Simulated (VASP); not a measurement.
All values below come from PBE GGA, VASP's PBE PAW potentials (set 64) (plane waves; VASP 6.6.1).

A VASP calculation is set up with these files.

INCAR:
```
SYSTEM = Ga32As31
PREC = Normal
ENCUT = 400
EDIFF = 1E-6
NELM = 100
ALGO = Fast
LREAL = Auto
LASPH = .TRUE.
ISMEAR = 0
SIGMA = 0.05
GGA = PE
LMAXMIX = 4
LWAVE = .TRUE.
LCHARG = .FALSE.
NELMIN = 4
ISYM = 0
NELECT = 253.0
ISPIN = 2
NUPDOWN = 3
MAGMOM = 63*0.0476
LORBIT = 11
LHYPERFINE = .TRUE.
```

KPOINTS:
```
Automatic mesh
0
Gamma
1 1 1
0 0 0
```

POSCAR:
```
Ga32As31
1
   11.5222104216     0.0000000000     0.0000000000
    0.0000000000    11.5222104216     0.0000000000
    0.0000000000     0.0000000000    11.5222104216
Ga As
32 31
Direct
  0.4984014137   0.0005872001   0.0004439674
  0.7497371347   0.2506602806   0.9993452412
  0.7497975908   0.9989183389   0.2502714433
  0.0003098956   0.9997247936   0.9996043448
  0.2507440324   0.2484153734   0.0004864203
  0.5003771130   0.4993691369   0.9991582385
  0.7517390655   0.7496076311   0.0004669372
  0.2502363780   0.0003034975   0.2480839127
  0.4986716057   0.2480773242   0.2503190025
  0.7504834574   0.5014776404   0.2507978891
  0.5008592228   0.9990017534   0.5004336286
  0.7508034402   0.2514459699   0.4990230125
  0.7515036468   0.0010150394   0.7493496561
  0.9993763739   0.5014925833   0.0007221441
  0.2496796176   0.7502623664   0.9996315630
  0.0010648270   0.2503499451   0.2499570933
  0.2489782832   0.4993984596   0.2501775503
  0.5002806329   0.7513069806   0.2501170770
  0.9995841636   0.0006502829   0.5016686365
  0.2488040026   0.2506521060   0.5000656752
  0.4990667327   0.5023421758   0.5014759975
  0.7499266760   0.7516784342   0.4998470044
  0.2497489278   0.9997199495   0.7504190156
  0.5006758684   0.2500589200   0.7507025553
  0.7498982069   0.4996207699   0.7514221209
  0.9997262445   0.7496519063   0.2480773230
  0.0015869392   0.4998464430   0.5000050179
  0.2505801422   0.7496979443   0.5017515146
  0.9996034575   0.2481085625   0.7498239760
  0.2506607147   0.5016496919   0.7496286521
  0.4980808410   0.7496590901   0.7499231484
  0.0003195248   0.7503326821   0.7503576128
  0.6262957627   0.1256135472   0.1258154774
  0.8739788378   0.3740876076   0.1262099906
  0.8745811185   0.1256647720   0.3733983293
  0.1248807295   0.1250680723   0.1248342577
  0.3758955722   0.3760978942   0.1260458562
  0.6235240892   0.6245071469   0.1256792941
  0.8750561351   0.8751862451   0.1249508700
  0.3750744125   0.1249551953   0.3774483268
  0.8749319700   0.6249778139   0.3771988995
  0.6241661029   0.1264292477   0.6237463929
  0.8748027708   0.3768271061   0.6246235237
  0.8748547279   0.1250947269   0.8753603101
  0.1252006601   0.6249440626   0.1249799086
  0.3749360363   0.8749473964   0.1248497494
  0.1249635703   0.3749784023   0.3749166242
  0.3754497923   0.6246610403   0.3733174941
  0.6249686225   0.8751323049   0.3750094519
  0.1251461996   0.1249783185   0.6251183983
  0.3758746796   0.3738779263   0.6243766724
  0.6268627038   0.6249401281   0.6248608874
  0.8751382156   0.8751644503   0.6252018366
  0.3751199247   0.1250843392   0.8747338785
  0.6249460413   0.3748753742   0.8750412663
  0.8751141957   0.6250806391   0.8749746838
  0.1249612887   0.8750070972   0.3750591944
  0.1250768652   0.6251956428   0.6251627192
  0.3750349264   0.8751970672   0.6251343344
  0.1250166474   0.3750493870   0.8750999478
  0.3750405975   0.6248775094   0.8753752610
  0.6251211667   0.8751554571   0.8749473095
  0.1249614643   0.8750008088   0.8749754817
```

POTCAR, in this order: Ga As (PBE.64 set). Program: vasp_gam. Read from the step before: WAVECAR.

Output

File OUTCAR:
```
 ion  position               nearest neighbor table
   1  0.498  0.001  0.000-  54 2.48  46 2.48  62 2.51  33 2.52
   2  0.750  0.251  0.999-  55 2.48  34 2.49  44 2.49  33 2.49
   3  0.750  0.999  0.250-  49 2.48  39 2.49  33 2.49  35 2.49
   4  0.000  1.000  1.000-  63 2.49  44 2.50  39 2.50  36 2.50
   5  0.251  0.248  0.000-  54 2.48  36 2.49  60 2.51  37 2.52
   6  0.500  0.499  0.999-  55 2.48  61 2.49  37 2.49  38 2.49
   7  0.752  0.750  0.000-  39 2.48  56 2.48  62 2.51  38 2.52
   8  0.250  0.000  0.248-  46 2.48  36 2.48  57 2.51  40 2.52
   9  0.499  0.248  0.250-  40 2.49  33 2.49  37 2.50
  10  0.750  0.501  0.251-  41 2.49  38 2.50  34 2.50
  11  0.501  0.999  0.500-  49 2.48  42 2.49  59 2.49  40 2.49
  12  0.751  0.251  0.499-  43 2.49  35 2.50  42 2.50
  13  0.752  0.001  0.749-  44 2.48  53 2.49  62 2.51  42 2.52
  14  0.999  0.501  0.001-  45 2.48  56 2.49  60 2.51  34 2.52
  15  0.250  0.750  1.000-  63 2.49  61 2.49  45 2.50  46 2.50
  16  0.001  0.250  0.250-  47 2.48  36 2.49  34 2.49  35 2.49
  17  0.249  0.499  0.250-  47 2.48  37 2.49  45 2.49  48 2.49
  18  0.500  0.751  0.250-  49 2.48  46 2.49  38 2.49  48 2.49
  19  1.000  0.001  0.502-  50 2.48  53 2.48  57 2.51  35 2.52
  20  0.249  0.251  0.500-  47 2.48  50 2.49  40 2.49  51 2.49
  21  0.499  0.502  0.501-  52 2.49  48 2.49  51 2.49
  22  0.750  0.752  0.500-  49 2.48  53 2.49  41 2.49  52 2.49
  23  0.250  1.000  0.750-  63 2.49  54 2.49  59 2.50  50 2.50
  24  0.501  0.250  0.751-  55 2.48  42 2.49  54 2.49  51 2.49
...
```

### OSZICAR
```
       N       E                     dE             d eps       ncg     rms          rms(c)
DAV:   1    -0.246902642697E+03   -0.24690E+03   -0.76256E-06   736   0.582E-03    0.236E-03
RMM:   2    -0.246902642395E+03    0.30192E-06   -0.17487E-06   425   0.232E-03    0.101E-03
RMM:   3    -0.246902642328E+03    0.66404E-07   -0.72893E-07   455   0.113E-03    0.529E-04
RMM:   4    -0.246902642345E+03   -0.16820E-07   -0.19129E-07   201   0.550E-04
   1 F= -.24690264E+03 E0= -.24688343E+03  d E =-.384184E-01  mag=     3.0000
```

**OUTCAR**
```
------------------------ aborting loop because EDIFF is reached ----------------------------------------
  FORCE on cell =-STRESS in cart. coord.  units (eV):
  Direction    XX          YY          ZZ          XY          YZ          ZX
  --------------------------------------------------------------------------------------
  Total       28.7492614     28.7402048     28.7161022      0.0339252      0.3717283     -0.0923841
  in kB       30.1113251     30.1018395     30.0765949      0.0355325      0.3893398     -0.0967610
  external PRESSURE =      30.0965865 kB  Pullay stress =       0.0000000 kB
  volume of cell :     1529.70
      direct lattice vectors                 reciprocal lattice vectors
    11.522210422  0.000000000  0.000000000     0.086788903  0.000000000  0.000000000
     0.000000000 11.522210422  0.000000000     0.000000000  0.086788903  0.000000000
     0.000000000  0.000000000 11.522210422     0.000000000  0.000000000  0.086788903
 POSITION                                       TOTAL-FORCE (eV/Angst)
 -----------------------------------------------------------------------------------
      5.74269      0.00677      0.00512         0.010168     -0.001482     -0.002670
      8.63863      2.88816     11.51467         0.000943     -0.002423      0.000884
      8.63933     11.50975      2.88368         0.010152     -0.000480      0.000022
      0.00357     11.51904     11.51765         0.001185      0.000158     -0.000620
      2.88913      2.86229      0.00560        -0.005607      0.006038     -0.003702
      5.76545      5.75384     11.51251         0.002530      0.006267      0.003043
      8.66170      8.63714      0.00538        -0.005323     -0.000967     -0.000657
      2.88328      0.00350      2.85848         0.003808      0.003538      0.017667
      5.74580      2.85840      2.88423        -0.006048      0.004274     -0.022169
      8.64723      5.77813      2.88975         0.003576     -0.012354     -0.014858
      5.77101     11.51071      5.76610        -0.010434     -0.000926      0.002959
      8.65092      2.89721      5.74985        -0.023099     -0.011691      0.004815
      8.65898      0.01170      8.63416         0.000653     -0.001638      0.003055
     11.51502      5.77830      0.00832         0.008654     -0.000040     -0.005405
      2.87686      8.64468     11.51797        -0.002389      0.000197      0.001291
      0.01227      2.88458      2.88006         0.000645     -0.009466     -0.000912
      2.86878      5.75417      2.88260        -0.000404      0.007960     -0.000020
      5.76434      8.65672      2.88190        -0.001120     -0.003180     -0.003845
     11.51742      0.00749      5.78033        -0.001949      0.002263     -0.008548
      2.86677      2.88807      5.76186         0.001048     -0.006878      0.004107
      5.75035      5.78809      5.77811        -0.014235     -0.007071      0.009003
      8.64081      8.66100      5.75934         0.006012     -0.000466      0.008878
      2.87766     11.51898      8.64649        -0.000053     -0.000140      0.000626
      5.76889      2.88123      8.64975        -0.001641      0.000938      0.008245
      8.64048      5.75674      8.65804         0.008679      0.004404     -0.010286
     11.51906      8.63765      2.85840        -0.002007     -0.002498      0.015755
      0.01829      5.75934      5.76116        -0.003252      0.007044      0.010746
      2.88724      8.63818      5.78129        -0.000091      0.002077     -0.006092
     11.51764      2.85876      8.63963        -0.001171      0.010046     -0.006542
      2.88817      5.78011      8.63738        -0.004929     -0.002080      0.004368
      5.73899      8.63773      8.64077         0.010669      0.002656     -0.000798
      0.00368      8.64549      8.64578         0.000829      0.002702     -0.000670
      7.21631      1.44735      1.44967         0.008900     -0.000338     -0.002395
     10.07017      4.31032      1.45422         0.005895     -0.011019     -0.002106
     10.07711      1.44794      4.30237         0.002001      0.001175     -0.014201
      1.43890      1.44106      1.43837         0.003122     -0.000345     -0.005281
      4.33115      4.33348      1.45233         0.000424      0.007947     -0.005949
      7.18438      7.19570      1.44810        -0.006095      0.001195     -0.002055
     10.08258     10.08408      1.43971         0.001294      0.001052     -0.002024
      4.32169      1.43976      4.34904         0.002366      0.005060     -0.002400
     10.08115      7.20113      4.34617        -0.003119     -0.003795      0.001889
      7.19177      1.45674      7.18694        -0.009908      0.000587     -0.001653
     10.07966      4.34188      7.19704        -0.001240     -0.001399      0.000698
     10.08026      1.44137     10.08609         0.001204      0.003841      0.005880
      1.44259      7.20074      1.44004         0.000518     -0.001349     -0.003275
      4.32009     10.08133      1.43855        -0.000914      0.003047     -0.001977
      1.43986      4.32058      4.31987        -0.001989      0.000289      0.006713
      4.32601      7.19748      4.30144         0.000070      0.001088     -0.008551
      7.20102     10.08346      4.32094        -0.000167     -0.002134      0.002005
      1.44196      1.44003      7.20275         0.000283      0.007174      0.007064
      4.33091      4.30790      7.19420        -0.001610     -0.010374      0.003292
      7.22284      7.20069      7.19978         0.001143     -0.004678     -0.002498
     10.08353     10.08383      7.20371        -0.003243      0.007025      0.002349
      4.32221      1.44125     10.07887         0.000466     -0.000860     -0.000199
      7.20076      4.31939     10.08241         0.004744      0.004683     -0.004093
     10.08325      7.20231     10.08164        -0.001536     -0.004106      0.001984
      1.43983     10.08202      4.32151         0.001130      0.003761     -0.006644
      1.44116      7.20364      7.20326         0.004789     -0.002881      0.002449
      4.32123     10.08420      7.20293         0.004763      0.001127      0.007830
      1.44047      4.32140     10.08309         0.002076     -0.007267      0.001394
      4.32130      7.19997     10.08626         0.000472     -0.001776      0.005962
      7.20278     10.08373     10.08133        -0.003840      0.003168      0.004082
      1.43983     10.08194     10.08165         0.002200      0.003318      0.004038
 -----------------------------------------------------------------------------------
    total drift:                               -0.017146     -0.031498     -0.008300
  FREE ENERGIE OF THE ION-ELECTRON SYSTEM (eV)
  ---------------------------------------------------
  free  energy   TOTEN  =      -246.9026423450 eV

  energy  without entropy=     -246.8642239508  energy(sigma->0) =     -246.88343315

 total charge

# of ion       s       p       d       tot
------------------------------------------
    1        1.094   1.123   0.123   2.340
    2        1.092   1.142   0.127   2.361
    3        1.092   1.143   0.127   2.362
    4        1.092   1.134   0.126   2.352
    5        1.094   1.122   0.123   2.340
    6        1.092   1.142   0.127   2.361
    7        1.094   1.123   0.123   2.340
    8        1.094   1.123   0.123   2.340
    9        1.152   0.954   0.090   2.196
   10        1.153   0.950   0.090   2.193
   11        1.092   1.145   0.127   2.363
   12        1.155   0.945   0.089   2.189
   13        1.094   1.122   0.123   2.339
   14        1.094   1.123   0.123   2.339
   15        1.093   1.133   0.126   2.352
   16        1.092   1.144   0.127   2.363
   17        1.092   1.143   0.127   2.362
   18        1.092   1.144   0.127   2.363
   19        1.093   1.124   0.123   2.340
   20        1.093   1.143   0.127   2.363
   21        1.150   0.958   0.091   2.199
...
```
(Selected blocks of OUTCAR.)

**OUTCAR**
```
 val. band max:        3.0200768232   @ k =   0.0000   0.0000   0.0000

 cond. band min:       2.6319300545   @ k =   0.0000   0.0000   0.0000


 Fermi energy:         3.0312399231

 spin component 1

 k-point     1 :       0.0000    0.0000    0.0000
  band No.  band energies     occupation
      1     -10.0887      1.00000
      2      -9.3147      1.00000
      3      -9.3136      1.00000
      4      -9.3107      1.00000
      5      -9.3056      1.00000
      6      -9.3043      1.00000
      7      -9.1965      1.00000
      8      -8.7154      1.00000
      9      -8.7148      1.00000
     10      -8.7125      1.00000
     11      -8.7035      1.00000
     12      -8.7027      1.00000
     13      -8.7015      1.00000
     14      -8.6998      1.00000
     15      -8.6983      1.00000
     16      -8.6953      1.00000
     17      -8.6936      1.00000
     18      -8.6914      1.00000
     19      -8.6252      1.00000
     20      -8.6166      1.00000
     21      -8.6158      1.00000
     22      -8.6152      1.00000
     23      -8.2321      1.00000
     24      -7.9645      1.00000
     25      -7.9629      1.00000
     26      -7.9362      1.00000
     27      -7.9268      1.00000
     28      -7.9256      1.00000
     29      -7.9244      1.00000
     30      -7.9178      1.00000
     31      -7.9169      1.00000
     32      -4.3400      1.00000
     33      -4.3381      1.00000
     34      -4.3374      1.00000
     35      -4.2732      1.00000
     36      -4.1823      1.00000
     37      -4.1817      1.00000
     38      -4.1812      1.00000
     39      -4.1689      1.00000
     40      -4.1641      1.00000
     41      -4.1635      1.00000
     42      -4.0241      1.00000
     43      -4.0226      1.00000
     44      -4.0189      1.00000
     45      -3.7406      1.00000
     46      -3.2870      1.00000
     47      -3.2860      1.00000
     48      -3.2841      1.00000
     49      -3.2834      1.00000
...
```

The cell is charged, with a uniform compensating background.  The supercell is sampled at Γ alone, which is coarse: total energies, pressure and levels can be off, energies of defects by several tenths of an eV.

The cell is a supercell with a defect, built from GaAs (zinc blende): vac_As, charge -2. Its total moment is held at 3 μB (NUPDOWN = 3), a forced high-spin state and not a search for the ground state: the lowest empty spin-down level (2.63 eV) lies below the highest filled spin-up level (3.02 eV), so the "band max" and "band min" in the output give no band gap.
